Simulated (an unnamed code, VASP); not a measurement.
# Cross-check of SrLi2Al14Si16O55 between VASP and the unnamed code, part 2 of 3

Aim: how closely do two programs agree when they are given the same cell, functional and k mesh? Of the first pair: The structure shown is frame 97 of the unnamed code's trajectory.

VASP 6.6.1 and the unnamed code.

So far: The starting structure; the unnamed code: dynamics, PBE.

**3. VASP: single point, PBE, pair 1**

Level of this step: PBE; plane waves and PAW (Si, Al, Sr_sv, Li_sv, O) (VASP).

The same cell, functional, mesh and smearing now go to VASP, with its own data sets.

Lines of VASP's logs that name or quote its potential files are left out.

Contents of INCAR:

```
SYSTEM = SrLi2Al14Si16O55
PREC = Accurate
ENCUT = 650
EDIFF = 1E-06
NELM = 120
ISMEAR = -1
SIGMA = 0.078
LREAL = Auto
ALGO = Normal
GGA = PE
NBANDS = 288
LORBIT = 11
LWAVE = .FALSE.
LCHARG = .FALSE.
ISIF = 2
LASPH = .TRUE.
GGA_COMPAT = .FALSE.
EFERMI = MIDGAP
NCORE = 2
```

Contents of POSCAR:

```
SrLi2Al14Si16O55
1.0
   10.2770700000      0.0000000000      0.0000000000
    0.0000000000     10.2770700000      0.0000000000
    0.0000000000      0.0000000000     10.2770700000
Si Al Sr Li O
16 14 1 2 55
Direct
    0.7598761125      0.1799832053      0.7449594096
    0.6218406608      0.5592255380      0.8109412508
    0.4215014591      0.4564433248      0.1890032860
    0.6197583553      0.2555008383      0.2076564624
    0.8666380593      0.1491475683      0.3104970580
    0.3615038138      0.4594694791      0.6955484394
    0.2416252881      0.4645487478      0.9676979917
    0.9236873934      0.9198244247      0.9318122772
    0.7663176372      0.4386561539      0.0062274559
    0.1350092974      0.4723817197      0.3285664105
    0.2620980493      0.9909799194      0.2301044948
    0.9968668113      0.8360748735      0.6079456499
    0.7472363232      0.7824895617      0.7021359201
    0.2793597786      0.1754099174      0.9756574588
    0.8115931876      0.8811752766      0.2060120248
    0.6111274906      0.5493978342      0.3684123977
    0.0739899602      0.7760772282      0.3183884123
    0.0700978002      0.1244712744      0.7456989200
    0.4943821537      0.7971532742      0.5103010878
    0.1425503573      0.7191251981      0.8365516631
    0.1245296568      0.1791658517      0.4430932163
    0.9759561821      0.2150321055      0.0215041836
    0.5828801400      0.0378123337      0.5781414353
    0.5682650794      0.3058070053      0.5563453397
    0.5603056124      0.9551846976      0.2504896824
    0.8818466742      0.5864609271      0.2268448108
    0.2225147829      0.6842319844      0.5480258478
    0.5563356093      0.1078614819      0.9800264083
    0.3356501415      0.1546452442      0.6703856255
    0.4568033496      0.8165848827      0.8595737890
    0.8931047468      0.3548871420      0.5615705644
    0.6314737566      0.7073222232      0.0633838244
    0.2506648296      0.8722330392      0.0447141063
    0.7439085265      0.6169657305      0.7158071318
    0.6656761120      0.4446014282      0.8860015549
    0.1303873575      0.6270075031      0.3902279541
    0.3941687660      0.9183551343      0.2459066641
    0.1870085540      0.1589266201      0.5939825261
    0.6634478504      0.8353061719      0.1824158053
    0.0272548499      0.4974958816      0.2157813462
    0.7069330072      0.1651735368      0.8927836436
    0.1736097935      0.3027516598      0.0160678092
    0.9322404148      0.2150029143      0.7263938068
    0.8079929396      0.8562557227      0.8389648022
    0.1547425482      0.8683408793      0.2016722665
    0.5807589128      0.1006123341      0.1589266201
    0.4530766065      0.0393010848      0.6931644914
    0.8437716197      0.8066890660      0.5877258791
    0.8191828994      0.9881221009      0.3341224688
    0.1637626288      0.5914526222      0.9496383697
    0.2297152788      0.1650470416      0.8180055210
    0.1977995674      0.0753911377      0.3428506374
    0.7757853162      0.5759910169      0.0794000625
    0.0005283607      0.0814434464      0.9230938390
    0.2693958492      0.0640163004      0.0869508527
    0.4093676505      0.3164034107      0.6441719284
    0.5753293497      0.1706225607      0.4677597798
    0.9717069165      0.1838267133      0.1906088019
    0.8631837674      0.9510784689      0.0752743729
    0.4675749022      0.3027905814      0.2384726386
    0.5914623526      0.8270742537      0.6833270572
    0.5760104777      0.9322890668      0.4318156829
    0.6957722386      0.3127642412      0.6680114079
    0.6778877637      0.3371486231      0.0947546334
    0.9611688935      0.1628674321      0.4441440994
    0.0408871400      0.9487918249      0.7059015848
    0.8891639349      0.3555488091      0.9939603408
    0.4971942392      0.9526353328      0.9450261602
    0.7380994778      0.0519506046      0.6571620121
    0.5731692009      0.4318837957      0.4587299688
    0.0380847849      0.8133057379      0.9312479140
    0.2681017060      0.4295776909      0.8160497107
    0.5174237404      0.5237290395      0.6951008410
    0.3341516600      0.8039061717      0.5426643975
    0.5647426747      0.6818480365      0.9037498042
    0.5652194643      0.6730517550      0.4413028227
    0.2890026048      0.8059884773      0.8618409722
    0.3879218493      0.4654634054      0.0388826777
    0.7720391123      0.5454472919      0.3540795188
    0.4236032254      0.2284600572      0.9790339075
    0.1241988232      0.3522793948      0.4178233679
    0.0881768831      0.7075752136      0.6692763599
    0.7382940858      0.2450211977      0.3180381179
    0.2784353906      0.5316301242      0.5882707815
    0.5371764520      0.5565107565      0.2154797038
    0.2834854681      0.4663002198      0.2714295028
    0.0646876980      0.8647990137      0.4660666902
    0.9152997888      0.7566942718      0.2466753656
```

Contents of KPOINTS:

```
Automatic mesh
0
Gamma
1 1 1
0 0 0
```

Potentials, in the order of the species: Si, Al, Sr_sv, Li_sv and O (PBE family, release 64).

Started as:

```
mpirun -np 8 vasp_gam
```

Numbers of over 12 decimals in the logs are rounded to 6 here.

The program printed:

```text
[banner, memory and clock lines left out]
running    8 mpi-ranks, on    1 nodes
[...]
LDA part: xc-table for (Slater+PW92), standard interpolation
 POSCAR, INCAR and KPOINTS ok, starting setup
[...]
entering main loop
       N       E                     dE             d eps       ncg     rms          rms(c)
DAV:   1     0.462625910085E+04    0.46263E+04   -0.29918E+05   576   0.185E+03
DAV:   2    -0.316634637971E+03   -0.49429E+04   -0.47575E+04   704   0.412E+02
DAV:   3    -0.732513346288E+03   -0.41588E+03   -0.41298E+03   680   0.126E+02
DAV:   4    -0.745579142564E+03   -0.13066E+02   -0.13018E+02   728   0.204E+01
[...]
DAV:  17    -0.650040482964E+03   -0.21670E-05   -0.75909E-05   720   0.257E-02    0.117E-02
DAV:  18    -0.650040484925E+03   -0.19616E-05   -0.31306E-05   672   0.137E-02    0.971E-03
DAV:  19    -0.650040484547E+03    0.37792E-06   -0.42358E-06   616   0.493E-03
   1 F= -.65004048E+03 E0= -.65004048E+03  d E =-.263722E-07
```

Hardware: 8 MPI ranks of Intel Xeon 6975P-C (Granite Rapids), shared host.

OUTCAR, selected parts (step 3):

```text
  Total        3.4486987     30.8081440     23.0041416     -8.9449601      1.8619230     -2.5477946
  in kB        5.0904700     45.4745253     33.9553859    -13.2032561      2.7483013     -3.7606858
  external PRESSURE =      28.1734604 kB  Pullay stress =       0.0000000 kB

 POSITION                                       TOTAL-FORCE (eV/Angst)
 -----------------------------------------------------------------------------------
      7.80930      1.84970      7.65600         0.495991      0.095054     -0.099103
      6.39070      5.74720      8.33410        -2.303265      6.389003     -4.745406
      4.33180      4.69090      1.94240        -1.436870     -3.066642      2.532046
      6.36930      2.62580      2.13410        -1.958463     -1.072024      2.299679
      8.90650      1.53280      3.19100         2.253823     -1.316636      0.628766
      3.71520      4.72200      7.14820         2.448761      0.044689     -1.216193
      2.48320      4.77420      9.94510         1.165196     -3.517907      0.164707
      9.49280      9.45310      9.57630         1.275491      0.138321     -1.216710
      7.87550      4.50810      0.06400        -2.423964     -0.987037      1.702386
      1.38750      4.85470      3.37670         1.936329      2.111030     -2.173559
      2.69360     10.18437      2.36480        -3.028302      0.370051      1.430864
     10.24487      8.59240      6.24790         2.160218      1.748465     -1.039588
      7.67940      8.04170      7.21590        -2.582206     -0.478731      3.438368
      2.87100      1.80270     10.02690        -0.657144      1.751785     -0.336322
[...]
-----------------------------------------------------------------------------------
    total drift:                               -0.057495     -0.019620      0.004025

  FREE ENERGIE OF THE ION-ELECTRON SYSTEM (eV)
  ---------------------------------------------------
  free  energy   TOTEN  =      -650.0404845473 eV

  energy  without entropy=     -650.0404845209  energy(sigma->0) =     -650.04048453

[... 3 further parts left out ...]
[key lines of the parts left out:]
E-fermi :   4.6086
```

The run ends at a pressure of 2.82 GPa, with forces up to 8.3 eV/Å.

**4. Side by side**

Known differences besides the potentials themselves: the cutoff is 420 eV in the unnamed code and 650 eV in VASP (PREC = Accurate, projectors in real space). Total energies have different zeros and are not compared.

Forces on 10 of the 88 atoms, those with the largest forces and the largest differences (eV/Å; atoms numbered as in POSCAR):

```csv
atom,"unnamed code x, y, z","VASP x, y, z"
Si2,"-2.304, 6.428, -4.744","-2.303, 6.389, -4.745"
Si3,"-1.404, -3.043, 2.511","-1.437, -3.067, 2.532"
Si7,"1.162, -3.467, 0.141","1.165, -3.518, 0.165"
Si10,"1.894, 2.091, -2.181","1.936, 2.111, -2.174"
Si13,"-2.583, -0.497, 3.410","-2.582, -0.479, 3.438"
Sr31,"0.111, 2.091, -1.514","0.139, 2.213, -1.589"
O35,"2.056, -3.913, 2.732","2.070, -3.880, 2.734"
O43,"-2.665, 0.685, 0.563","-2.672, 0.630, 0.632"
O67,"3.240, -0.843, -1.477","3.290, -0.889, -1.479"
O80,"1.741, -1.322, -0.992","1.834, -1.306, -0.992"
```

The forces differ by 27 meV/Å r.m.s., which is 2.0 % of the r.m.s. force of 1.334 eV/Å (both taken over all components).

**5. The unnamed code: dynamics, PBE**

One frame of this run of dynamics is then solved in both programs, so the motion causes no difference.

The structure compared here is frame 194 of the unnamed code's trajectory.

This is the run of step 2 again, met here at its other cell.

**6. VASP: single point, PBE, pair 2**

The same cell, functional, mesh and smearing now go to VASP, with its own data sets.

INCAR is that of step 3.

Contents of POSCAR:

```
SrLi2Al14Si16O55
1.0
   10.2770700000      0.0000000000      0.0000000000
    0.0000000000     10.2770700000      0.0000000000
    0.0000000000      0.0000000000     10.2770700000
Si Al Sr Li O
16 14 1 2 55
Direct
    0.7593701318      0.1882053932      0.7287582939
    0.6012705956      0.5799123680      0.8268115329
    0.4181250103      0.4579223456      0.2066347704
    0.6257620119      0.2410025426      0.2603854990
    0.8901953572      0.1249577944      0.3120052700
    0.3616011178      0.4447181930      0.7064172960
    0.2358357003      0.4293830829      0.9647983326
    0.9338945828      0.9143072880      0.9312868356
    0.7573364782      0.4145734144      0.0133890301
    0.1460143796      0.4889623210      0.3350176655
    0.2610763574      0.0117737838      0.2346583219
    0.9972560273      0.8441024533      0.6184642121
    0.7411450929      0.7976884462      0.7098813183
    0.2811599026      0.1467246988      0.9700527485
    0.8124008107      0.8617047466      0.2100209496
    0.6355605245      0.5616970596      0.3634693546
    0.0523690118      0.7943509191      0.3508101044
    0.0416266504      0.1286358855      0.7403277393
    0.5240890643      0.7934265311      0.5324669385
    0.1523975219      0.7066313648      0.8388674982
    0.1432801372      0.2023825857      0.4482308674
    0.9962343353      0.2260371876      0.0275856835
    0.5576881348      0.0444581967      0.5572113453
    0.5537570533      0.3121025740      0.5542338429
    0.5523169542      0.9454445674      0.2611444702
    0.8901467052      0.5710868954      0.1996969953
    0.2353491803      0.6653160872      0.5729648626
    0.5946150021      0.0909792382      0.9905449705
    0.3166077491      0.1436596228      0.6862072556
    0.4692485310      0.8381377182      0.8339633767
    0.8747532127      0.4061858098      0.4903051161
    0.5714955722      0.6943321394      0.0953676486
    0.3602583227      0.9085760825      0.0162526868
    0.7366204570      0.6401532733      0.7496397319
    0.6173841377      0.4361359804      0.9001884778
    0.1150522474      0.6324467966      0.4085600273
    0.3973895283      0.9343227204      0.1991423626
    0.1658060128      0.1619333137      0.6173354857
    0.6539704410      0.8226371913      0.2128622263
    0.0490801367      0.4932047753      0.2022560905
    0.7099202399      0.1676839800      0.8858069469
    0.1696981727      0.2722663172      0.0044302510
    0.9077003465      0.2332474139      0.6987692017
    0.8056673741      0.8755608359      0.8366781583
    0.1599872337      0.8842695438      0.2532336551
    0.6238062016      0.0892764183      0.1867166420
    0.4375079668      0.0257466379      0.6799603389
    0.8467588525      0.7903225336      0.5854197743
    0.8360554127      0.9781873627      0.3185051771
    0.1502860251      0.5571140413      0.9316176692
    0.2269810364      0.1129504810      0.8269185673
    0.2639760165      0.1308154951      0.3454291933
    0.7700054588      0.5744146921      0.0793416801
    0.9778078771      0.0851799200      0.9277644309
    0.2168516902      0.0534685470      0.0787870473
    0.4096206409      0.2903551304      0.6455536452
    0.5503611438      0.1870474756      0.4454868946
    0.9642339694      0.1704960655      0.1867750244
    0.8505634388      0.9038860298      0.0688620395
    0.4844960675      0.3223973370      0.2328387371
    0.5820433256      0.8268504545      0.6832589444
    0.5337318905      0.9295061725      0.4302588189
    0.7021359201      0.3012920998      0.6394624149
    0.6951981450      0.3190987314      0.1216786497
    0.9841618282      0.1464911692      0.4353088964
    0.0167265573      0.9619667863      0.7212561557
    0.8822748118      0.3423446566      0.9752877036
    0.5038498327      0.9576075671      0.9401414995
    0.7114381823      0.0590246053      0.6328652038
    0.5965026997      0.4374787756      0.4442608642
    0.0690177259      0.8289619512      0.9396063275
    0.2941694471      0.3916096708      0.8303144768
    0.4832992283      0.5439293495      0.7128296295
    0.3570764819      0.7590295678      0.5348800777
    0.5343935577      0.6921427995      0.9087609601
    0.6267934343      0.6952467970      0.4438619178
    0.3023137918      0.7852140737      0.8355591623
    0.3657462681      0.4724984845      0.0589467621
    0.7943995711      0.5583400716      0.3468401013
    0.4275926894      0.1708463599      0.9807464579
    0.1133786186      0.3727521560      0.4347445332
    0.0805482496      0.7091223471      0.6770606797
    0.7670766084      0.2408079346      0.3303957256
    0.2440092361      0.5041514751      0.6109620738
    0.5462743759      0.5588168612      0.2304450588
    0.3010196486      0.4870746234      0.3175515979
    0.0658845371      0.8732547312      0.4874151874
    0.9266357045      0.7470417152      0.2376455546
```

KPOINTS is that of step 3.

Started as:

```
mpirun -np 8 vasp_gam
```

The program printed:

```text
[... set-up lines as in an earlier step ...]
 entering main loop
       N       E                     dE             d eps       ncg     rms          rms(c)
DAV:   1     0.458870739703E+04    0.45887E+04   -0.29936E+05   576   0.185E+03
DAV:   2    -0.329564396058E+03   -0.49183E+04   -0.47400E+04   704   0.411E+02
DAV:   3    -0.731062435954E+03   -0.40150E+03   -0.39871E+03   672   0.124E+02
DAV:   4    -0.743850372427E+03   -0.12788E+02   -0.12726E+02   744   0.201E+01
[...]
DAV:  17    -0.649544557376E+03    0.28259E-05   -0.10707E-04   704   0.263E-02    0.164E-02
DAV:  18    -0.649544556157E+03    0.12193E-05   -0.34460E-05   688   0.160E-02    0.943E-03
DAV:  19    -0.649544555607E+03    0.54901E-06   -0.83570E-06   680   0.884E-03
   1 F= -.64954456E+03 E0= -.64954456E+03  d E =-.196489E-08
```

Hardware: 8 MPI ranks of Intel Xeon 6975P-C (Granite Rapids), shared host.

OUTCAR, selected parts (step 6):

```text
  Total       -8.8973079      8.4493873     19.8162298     -9.6676808      1.7830704    -11.9568453
  in kB      -13.1329188     12.4717631     29.2498517    -14.2700318      2.6319105    -17.6489653
  external PRESSURE =       9.5295653 kB  Pullay stress =       0.0000000 kB

 POSITION                                       TOTAL-FORCE (eV/Angst)
 -----------------------------------------------------------------------------------
      7.80410      1.93420      7.48950        -1.362748     -2.589018      0.471242
      6.17930      5.95980      8.49720         0.744743     -1.965189     -1.142518
      4.29710      4.70610      2.12360         0.370153      0.665789      1.353971
      6.43100      2.47680      2.67600        -1.144919      0.725063     -1.917315
      9.14860      1.28420      3.20650        -0.395391      2.231311      1.143510
      3.71620      4.57040      7.25990        -0.678365      0.047228     -3.598469
      2.42370      4.41280      9.91530        -0.524025      2.063759      2.377204
      9.59770      9.39640      9.57090         1.525012      1.284133     -0.172828
      7.78320      4.26060      0.13760        -5.252027      1.969604      0.930596
      1.50060      5.02510      3.44300        -1.152988      1.403049     -0.468854
      2.68310      0.12100      2.41160        -2.088948     -1.988646      0.157078
     10.24887      8.67490      6.35600        -0.289635     -0.295048      1.939243
      7.61680      8.19790      7.29550         2.122533     -0.463989      0.993848
      2.88950      1.50790      9.96930        -2.072128     -0.031736      0.798966
[...]
-----------------------------------------------------------------------------------
    total drift:                                0.026776      0.029144      0.018230

  FREE ENERGIE OF THE ION-ELECTRON SYSTEM (eV)
  ---------------------------------------------------
  free  energy   TOTEN  =      -649.5445556075 eV

  energy  without entropy=     -649.5445556055  energy(sigma->0) =     -649.54455561

[... 2 parts as in an earlier step ...]

[... 1 further part left out ...]
[key lines of the parts left out:]
E-fermi :   4.3803
```

The run ends at a pressure of 0.95 GPa, with forces up to 5.7 eV/Å.

**7. Differences**

Forces on 10 of the 88 atoms, those with the largest forces and the largest differences (eV/Å; atoms numbered as in POSCAR):

```csv
atom,"unnamed code x, y, z","VASP x, y, z"
Si6,"-0.660, 0.094, -3.578","-0.678, 0.047, -3.598"
Si9,"-5.223, 1.947, 0.963","-5.252, 1.970, 0.931"
Al17,"2.220, -1.178, -3.247","2.236, -1.209, -3.287"
Al19,"-2.952, -2.299, -3.328","-2.974, -2.283, -3.328"
O35,"3.034, 1.504, 0.843","3.049, 1.464, 0.864"
O50,"-0.193, -0.410, 0.113","-0.223, -0.340, 0.082"
O63,"-2.340, 2.447, -0.215","-2.392, 2.478, -0.234"
O67,"3.654, -0.026, -1.212","3.717, -0.058, -1.211"
O79,"0.778, -0.880, -1.700","0.785, -0.846, -1.775"
O80,"2.274, 1.622, 0.451","2.365, 1.627, 0.462"
```

The forces differ by 25 meV/Å r.m.s., which is 1.9 % of the r.m.s. force of 1.308 eV/Å (both taken over all components).

**8. The unnamed code: dynamics, PBE**

One frame of this run of dynamics is then solved in both programs, so the motion causes no difference.

The structure compared here is frame 291 of the unnamed code's trajectory.

This is the run of step 2 again, met here at its other cell.

[end of part 2 of 3]

[Lines on the potential files, build, host, timing and source positions are cut from VASP's logs without a mark.]

[Logs are printed without paths, hosts, clocks, repeated set-up lines and the standing remarks that a program may print on its own settings, such as how far it seeks lower states.]

[Hosts, paths, dates, database ids (printed as entryN), source tags and the programs' standing remarks are cut or masked in the printed files.]

[VASP runs that did not converge can be left out without a line of their own.]
